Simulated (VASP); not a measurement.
# AlTe2 (P4/mmm) in VASP: notebook

The runs below take AlTe2 through single point, relaxation of cell and atoms, with PBE.

Everything below comes from runs of VASP 6.6.1. Logs are shortened: lines on timing, memory, paths and dates and some standing lists are left out, and cuts for length are marked.

### Step 1. The crystal as given

It takes space group P4/mmm (No. 123, tetragonal). The conventional cell has a = 4.713 Å, b = 4.713 Å, c = 3.903 Å, α = 90.00°, β = 90.00°, γ = 90.00°. Al (site symmetry 4/mmm) has 8 Te at 3.06 Å as nearest neighbours. Around Te (site symmetry mmm) lie 4 Al at 3.06 Å and 4 Te at 3.33 Å.

The cell was built by a generator and needn't be a form met in nature.

### Step 2. Single point, PBE

Input file INCAR:

```
PREC = Accurate
ENCUT = 520
EDIFF = 1E-6
ISMEAR = 0
SIGMA = 0.1
LREAL = F
LASPH = T
NELM = 100
ALGO = Normal
ISIF = 2
LWAVE = F
LCHARG = F
GGA = PE
NBANDS = 14
```

Input file KPOINTS:

```
regular mesh
0
Gamma
  4 4 6
```

Input file POSCAR:

```
AlTe2
1.0
    4.7132291902      0.0000000000      0.0000000000
    0.0000000000      4.7132291902      0.0000000000
    0.0000000000      0.0000000000      3.9025045419
Al Te
1 2
Direct
    0.5000000000      0.5000000000      0.5000000000
    0.0000000000      0.5000000000      0.0000000000
    0.5000000000      0.0000000000      0.0000000000
```

Potentials or basis: VASP PAW PBE potentials, release 64 (Al, Te).

Launch:

```sh
$ cat potpaw_PBE.64/Al/POTCAR potpaw_PBE.64/Te/POTCAR > POTCAR
$ mpirun -np 1 vasp_std > vasp.out
```

OUTCAR:

```text
PREC = Accurate
   ENCUT = 520
   EDIFF = 1E-6
   ISMEAR = 0
   LREAL = F
   LASPH = T
   NELM = 100
   ISIF = 2
   GGA = PE

 ion  position               nearest neighbor table
   1  0.500  0.500  0.500-   2 3.06   3 3.06   2 3.06   3 3.06   3 3.06   3 3.06   2 3.06   2 3.06

   2  0.000  0.500  0.000-   1 3.06   1 3.06   1 3.06   1 3.06   3 3.33   3 3.33   3 3.33   3 3.33

   3  0.500  0.000  0.000-   1 3.06   1 3.06   1 3.06   1 3.06   2 3.33   2 3.33   2 3.33   2 3.33

  LATTYP: Found a simple tetragonal cell.
 ALAT       =     4.7132291902
 C/A-ratio  =     0.8279895554

  Lattice vectors:

 A1 = (   4.7132291902,   0.0000000000,   0.0000000000)
 A2 = (   0.0000000000,   4.7132291902,   0.0000000000)
 A3 = (   0.0000000000,   0.0000000000,   3.9025045419)

Analysis of symmetry for initial positions (statically):
=====================================================================
 Subroutine PRICEL returns:
 Original cell was already a primitive cell.

 Routine SETGRP: Setting up the symmetry group for a
 simple tetragonal supercell.

 Subroutine GETGRP returns: Found 16 space group operations
 (whereof 16 operations were pure point group operations)
 out of a pool of 16 trial point group operations.

The static configuration has the point symmetry D_4h.

Analysis of symmetry for dynamics (positions and initial velocities):
=====================================================================
 Subroutine PRICEL returns:
 Original cell was already a primitive cell.

 Routine SETGRP: Setting up the symmetry group for a
 simple tetragonal supercell.

 Subroutine GETGRP returns: Found 16 space group operations
 (whereof 16 operations were pure point group operations)
 out of a pool of 16 trial point group operations.

The dynamic configuration has the point symmetry D_4h.

 Subroutine INISYM returns: Found 16 space group operations
 (whereof 16 operations are pure point group operations),
 and found     1 'primitive' translations

----------------------------------------------------------------------------------------

                                     Primitive cell

  volume of cell :      86.6923

  direct lattice vectors                    reciprocal lattice vectors
     4.713229190  0.000000000  0.000000000     0.212168762  0.000000000  0.000000000
     0.000000000  4.713229190  0.000000000     0.000000000  0.212168762  0.000000000
     0.000000000  0.000000000  3.902504542     0.000000000  0.000000000  0.256245698

  length of vectors
     4.713229190  4.713229190  3.902504542     0.212168762  0.212168762  0.256245698

  position of ions in fractional coordinates (direct lattice)
     0.500000000  0.500000000  0.500000000
     0.000000000  0.500000000  0.000000000
     0.500000000  0.000000000  0.000000000

  ion indices of the primitive-cell ions
   primitive index   ion index
                 1           1
                 2           2
                 3           3

----------------------------------------------------------------------------------------

 KPOINTS: regular mesh

Automatic generation of k-mesh.
 Grid dimensions read from file:
 generate k-points for:    4    4    6

 Generating k-lattice:

  Cartesian coordinates                     Fractional coordinates (reciprocal lattice)
     0.053042190  0.000000000  0.000000000     0.250000000  0.000000000  0.000000000
     0.000000000  0.053042190  0.000000000     0.000000000  0.250000000  0.000000000
     0.000000000  0.000000000  0.042707616     0.000000000  0.000000000  0.166666667

  Length of vectors
     0.053042190  0.053042190  0.042707616

  Shift w.r.t. Gamma in fractional coordinates (k-lattice)
     0.000000000  0.000000000  0.000000000

 Subroutine IBZKPT returns following result:
 ===========================================

 Found     24 irreducible k-points:

 Following reciprocal coordinates:
            Coordinates               Weight
  0.000000  0.000000  0.000000      1.000000
  0.250000  0.000000  0.000000      4.000000
  0.500000  0.000000  0.000000      2.000000
  0.250000  0.250000  0.000000      4.000000
  0.500000  0.250000  0.000000      4.000000
  0.500000  0.500000  0.000000      1.000000
[... 16 lines left out ...]
  0.500000  0.250000  0.500000      4.000000
  0.500000  0.500000  0.500000      1.000000
   k-points           NKPTS =     24   k-points in BZ     NKDIM =     24   number of bands    NBANDS=     14
   number of dos      NEDOS =    301   number of ions     NIONS =      3
   total plane-waves  NPLWV =  38880
   dimension x,y,z NGX =    36 NGY =   36 NGZ =   30
   dimension x,y,z NGXF=    72 NGYF=   72 NGZF=   60
   ions per type =               1   2
   NGX,Y,Z   is equivalent  to a cutoff of  12.70, 12.70, 12.78 a.u.
   NGXF,Y,Z  is equivalent  to a cutoff of  25.40, 25.40, 25.56 a.u.
 SYSTEM =  unknown system
   PREC   = accura    normal or accurate (medium, high low for compatibility)
   ISTART =      0    job   : 0-new  1-cont  2-samecut
   ICHARG =      2    charge: 1-file 2-atom 10-const
   ISPIN  =      1    spin polarized calculation?
   LNONCOLLINEAR =      F non collinear calculations
   LSORBIT =      F    spin-orbit coupling
   LASPH  =      T    aspherical Exc in radial PAW
   ENCUT  =  520.0 eV  38.22 Ry    6.18 a.u.   8.76  8.76  7.26*2*pi/ulx,y,z
   NELM   =    100;   NELMIN=  2; NELMDL= -5     # of ELM steps
   EDIFF  = 0.1E-05   stopping-criterion for ELM
   LREAL  =      F    real-space projection
   EDIFFG = 0.1E-04   stopping-criterion for IOM
   NSW    =      0    number of steps for IOM
   IBRION =     -1    ionic relax: 0-MD 1-quasi-New 2-CG
   NFREE  =      0    steps in history (QN), initial steepest desc. (CG)
   ISIF   =      2    stress and relaxation
   ISYM   =      2    0-nonsym 1-usesym 2-fastsym
   POTIM  = 0.5000    time-step for ionic-motion
   TEBEG  =    0.0;   TEEND  =   0.0 temperature during run
   PSTRESS=    0.0 pullay stress
   NELECT =      15.0000    total number of electrons
   NUPDOWN=      -1.0000    fix difference up-down
   EMIN   =  10.00;   EMAX   =-10.00  energy-range for DOS
   EFERMI =   0.00;   METHOD = LEGACY
   ISMEAR =     0;   SIGMA  =   0.10  broadening in eV -4-tet -1-fermi 0-gaus
   EFERMI_NEDOS =   21; number of points for ismear=-14 and -15
   IALGO  =     38    algorithm
   IMIX   =      4    mixing-type and parameters
     AMIX     =   0.40;   BMIX     =  1.00
     AMIX_MAG =   1.60;   BMIX_MAG =  1.00
  volume/ion in A,a.u.               =      28.90       195.01
  Fermi-wavevector in a.u.,A,eV,Ry     =   0.912246  1.723894 11.322658  0.832192
  Thomas-Fermi vector in A             =   2.036619
   LORBIT       =      0    0 simple, 1 ext, 2 COOP (PROOUT), +10 PAW based schemes
   GGA     = PE    functional components
   LHFCALC =     F    Hartree Fock is set to
   AEXX    =    0.0000 exact exchange contribution
   IVDW    =     0    specifies the selected vdW correction
   LEPSILON=     F    determine dielectric tensor
   LRPA    =     F    only Hartree local field effects (RPA)
 non-spin polarized calculation
 Gauss-broadening in eV      SIGMA  =   0.10
  energy-cutoff  :      520.00
  volume of cell :       86.69
 maximum number of plane-waves:      2360
 NGX is ok and might be reduce to    36
   NGX = 17   NGY = 17   NGZ = 15

 number of electron      14.9999999 magnetization

 Free energy of the ion-electron system (eV)
  ---------------------------------------------------
  ext. energy  EPLUGINS =         0.00000000
  ---------------------------------------------------
  free energy    TOTEN  =        -9.71756525 eV

  energy without entropy =       -9.70886599  energy(sigma->0) =       -9.71321562

 E-fermi :   6.1653     XC(G=0):  -9.1896

 val. band max:        6.1066025541   @ k =   0.2500   0.2500   0.0000
 cond. band min:       6.1716015191   @ k =   0.5000   0.2500   0.3333
 fundamental gap:      0.0649989651
 Fermi energy:         6.1653251882

 k-point     1 :       0.0000    0.0000    0.0000
  band No.  band energies     occupation
      1      -6.9484      2.00000
      2      -3.6857      2.00000
      3       1.5333      2.00000
      4       1.5333      2.00000
      5       3.6490      2.00000
      6       3.7624      2.00000
      7       6.6672      0.00000
      8       6.6672      0.00000
      9       6.9229      0.00000
     10       8.1996      0.00000
     11      11.1555      0.00000
     12      11.6689      0.00000
     13      11.9173      0.00000
     14      11.9173      0.00000

 k-point     2 :       0.2500    0.0000    0.0000
  band No.  band energies     occupation
      1      -6.6075      2.00000
      2      -4.3606      2.00000
      3       1.3831      2.00000
      4       1.9134      2.00000
      5       4.1047      2.00000
      6       4.4535      2.00000
      7       5.3320      2.00000
      8       6.2560      0.19973
      9       6.3506      0.00881
     10       8.9785      0.00000
     11      10.1654      0.00000
     12      11.2169      0.00000
     13      12.0511      0.00000
     14      13.1473      0.00000

 k-point     3 :       0.5000    0.0000    0.0000
  band No.  band energies     occupation
      1      -5.7839      2.00000
      2      -5.4848      2.00000
      3       1.4669      2.00000
      4       2.6105      2.00000
      5       4.0086      2.00000
      6       4.2203      2.00000
      7       4.8427      2.00000
      8       5.3726      2.00000
      9       7.2523      0.00000
     10       8.6199      0.00000
     11      10.9192      0.00000
     12      11.2801      0.00000
     13      12.1987      0.00000
     14      12.2773      0.00000

 k-point     4 :       0.2500    0.2500    0.0000
  band No.  band energies     occupation
      1      -6.2936      2.00000
      2      -4.6299      2.00000
      3      -0.0985      2.00000
      4       2.8809      2.00000
      5       4.0546      2.00000
      6       4.4250      2.00000
      7       5.9964      1.98309
      8       6.1066      1.59372
      9       7.2948      0.00000
     10       9.7040      0.00000
     11       9.9754      0.00000
     12      10.1757      0.00000
     13      10.6469      0.00000
     14      12.2793      0.00000

 k-point     5 :       0.5000    0.2500    0.0000
  band No.  band energies     occupation
      1      -5.5540      2.00000
      2      -5.3772      2.00000
      3      -0.5269      2.00000
      4       1.9475      2.00000
      5       5.1196      2.00000
      6       5.2459      2.00000
      7       5.4385      2.00000
      8       6.8245      0.00000
      9       7.5085      0.00000
     10       8.7789      0.00000
     11       9.3761      0.00000
[... 276 lines left out ...]
 k-point    22 :       0.2500    0.2500    0.5000
  band No.  band energies     occupation
      1      -5.5830      2.00000
      2      -4.0405      2.00000
      3       0.0251      2.00000
      4       1.2590      2.00000
      5       2.5750      2.00000
      6       3.6813      2.00000
      7       4.5188      2.00000
      8       4.9491      2.00000
      9       7.8983      0.00000
     10       9.4528      0.00000
     11       9.5602      0.00000
     12       9.8381      0.00000
     13      10.9917      0.00000
     14      13.5852      0.00000

 k-point    23 :       0.5000    0.2500    0.5000
  band No.  band energies     occupation
      1      -4.8661      2.00000
      2      -4.7697      2.00000
      3       0.7311      2.00000
      4       0.9744      2.00000
      5       1.7365      2.00000
      6       2.5971      2.00000
      7       4.0417      2.00000
      8       6.4842      0.00001
      9       7.3509      0.00000
     10       9.0059      0.00000
     11      10.2731      0.00000
     12      11.6666      0.00000
     13      12.9355      0.00000
     14      14.0434      0.00000

 k-point    24 :       0.5000    0.5000    0.5000
  band No.  band energies     occupation
      1      -4.6552      2.00000
      2      -4.6552      2.00000
      3      -0.0132      2.00000
      4       1.7667      2.00000
      5       1.8515      2.00000
      6       1.8515      2.00000
      7       2.1383      2.00000
      8       8.1514      0.00000
      9       8.2653      0.00000
     10       8.8385      0.00000
     11      13.0219      0.00000
     12      13.1258      0.00000
     13      13.1258      0.00000
     14      14.1986      0.00000

------------------------ aborting loop because EDIFF is reached ----------------------------------------

  FORCE on cell =-STRESS in cart. coord.  units (eV):
  Direction    XX          YY          ZZ          XY          YZ          ZX
  --------------------------------------------------------------------------------------
  -------------------------------------------------------------------------------------
  Total       -0.0723216     -0.0723216      0.0164037      0.0000000      0.0000000      0.0000000
  in kB       -1.3365905     -1.3365905      0.3031602      0.0000000      0.0000000      0.0000000
  external PRESSURE =      -0.7900069 kB  Pullay stress =       0.0000000 kB

 VOLUME and BASIS-vectors are now :
 -----------------------------------------------------------------------------
  energy-cutoff  :      520.00
  volume of cell :       86.69
      direct lattice vectors                 reciprocal lattice vectors
     4.713229190  0.000000000  0.000000000     0.212168762  0.000000000  0.000000000
     0.000000000  4.713229190  0.000000000     0.000000000  0.212168762  0.000000000
     0.000000000  0.000000000  3.902504542     0.000000000  0.000000000  0.256245698

 POSITION                                       TOTAL-FORCE (eV/Angst)
 -----------------------------------------------------------------------------------
      2.35661      2.35661      1.95125         0.000000      0.000000      0.000000
      0.00000      2.35661      0.00000         0.000000      0.000000      0.000000
      2.35661      0.00000      0.00000         0.000000      0.000000      0.000000
 -----------------------------------------------------------------------------------
    total drift:                               -0.000000      0.000000     -0.000000

  FREE ENERGIE OF THE ION-ELECTRON SYSTEM (eV)
  ---------------------------------------------------
  free  energy   TOTEN  =        -9.7175652494 eV

  energy  without entropy=       -9.7088659921  energy(sigma->0) =       -9.71321562
```

Wall time 13 s (1 thread of Intel Xeon Platinum 8488C (Sapphire Rapids), shared host); peak memory 0.18 GiB.

Results:

```yaml
Free_energy: -9.7176 eV
Pressure: -0.1 GPa
Band_gap_on_the_k_mesh: none (metal or under the smearing width)
```

Stress tensor (GPa, compression positive):
```
-0.13  0.00  0.00
 0.00 -0.13  0.00
 0.00  0.00  0.03
```

Spin-orbit coupling is left out, which matters for the levels of Te.

### Step 3. Relaxation of cell and atoms, PBE

This run uses another cell than the first one, of 19.97 Å³/atom, 0.691 times its volume.

Input file INCAR:

```
  PREC = Accurate
  ENCUT = 600
  EDIFF = 1E-7
  ISMEAR = 0
  SIGMA = 0.1
  LREAL = F
  LASPH = T
  NELM = 100
  ALGO = Normal
  ISIF = 3
  LWAVE = F
  LCHARG = F
  GGA = PE
  IBRION = 2
  NSW = 90
  EDIFFG = -0.04
```

Input file KPOINTS:

```
Automatic mesh
0
Gamma
  4 4 6
```

Input file POSCAR:

```
AlTe2
1.0
    4.4347432100      0.0000000000      0.0000000000
    0.0000000000      4.4347432100      0.0000000000
    0.0000000000      0.0000000000      3.0458911000
Al Te
1 2
Direct
    0.5000000000      0.5000000000      0.5000000000
    0.0000000000      0.5000000000      0.0000000000
    0.5000000000      0.0000000000      0.0000000000
```

Potentials or basis: VASP PAW PBE potentials, release 64 (Al, Te).

Launch:

```sh
$ cat potpaw_PBE.64/Al/POTCAR potpaw_PBE.64/Te/POTCAR > POTCAR
$ mpirun -np 1 vasp_std > vasp.out
```

Wall time 75 s (1 thread of Intel Xeon Platinum 8488C (Sapphire Rapids), shared host); peak memory 0.18 GiB.

Results (log left out):

```yaml
Free_energy: -9.7166 eV
Relaxed_volume: 28.86 Å³/atom
Relaxed_cell: a = 4.709 Å, b = 4.709 Å, c = 3.906 Å, α = 90.00°, β = 90.00°, γ = 90.00°
Space_group_after_relaxing_to_0.05_Å: P4/mmm (No. 123)
Energy_gained_by_relaxing: 819.7 meV/atom
Ionic_steps: 12
Pressure_after_relaxing: 0.0 GPa
Band_gap_on_the_k_mesh: none (metal or under the smearing width)
```

Stress tensor (GPa, compression positive):
```
-0.04  0.00  0.00
 0.00 -0.04  0.00
 0.00  0.00  0.04
```

The path:
| step | energy change (eV) | largest force (eV/Å) | pressure (GPa) | volume (Å³) |
| --- | --- | --- | --- | --- |
| 1 | 0.0000 | 0.0000 | 37.28 | 59.90 |
| 2 | -1.6763 | 0.0000 | -6.39 | 109.83 |
| 3 | -2.2644 | 0.0000 | -0.17 | 86.16 |
| 4 | -2.2638 | 0.0000 | -0.48 | 86.75 |
| 5 | -2.3175 | 0.0000 | -0.54 | 86.66 |
| 6 | -2.4137 | 0.0000 | -0.43 | 86.33 |
| 7 | -2.4337 | 0.0000 | 1.36 | 85.11 |
| 8 | -2.4572 | 0.0000 | 0.58 | 85.63 |
| 9 | -2.4576 | 0.0000 | 0.51 | 85.68 |
| 10 | -2.4577 | 0.0000 | 0.46 | 85.72 |
| 11 | -2.4581 | 0.0000 | -0.40 | 87.33 |
| 12 | -2.4590 | 0.0000 | -0.01 | 86.59 |

Final structure:
```
CELL_PARAMETERS angstrom
4.70854 0.00000 0.00000
0.00000 4.70854 0.00000
0.00000 0.00000 3.90585
ATOMIC_POSITIONS crystal
Al 0.50000 0.50000 0.50000
Te 0.00000 0.50000 0.00000
Te 0.50000 0.00000 0.00000
```

Levels at points of the mesh, in eV from the Fermi level:
```
           k point  band 4  band 5  band 6  band 7  band 8  band 9  band 10  band 11
(0.00, 0.00, 0.00)   -4.64   -2.52   -2.43    0.51    0.51    0.75     2.02     4.99
(0.50, 0.00, 0.00)   -3.56   -2.16   -1.95   -1.34   -0.81    1.07     2.44     5.12
(0.50, 0.50, 0.00)   -5.08   -0.67   -0.67    1.41    1.81    2.31     2.68     2.68
(0.00, 0.00, 0.50)   -3.74   -3.74   -2.33    0.67    0.83    0.83     1.18     1.18
(0.50, 0.00, 0.50)   -4.54   -3.03   -2.47   -1.56   -1.34    0.18     1.24     5.13
(0.50, 0.50, 0.50)   -4.42   -4.32   -4.32   -4.03    1.98    2.11     2.69     6.86
```

Caveat: the volume moved by over 15 % at a fixed basis, so the end points are rough. Spin-orbit coupling is left out, which matters for the levels of Te.
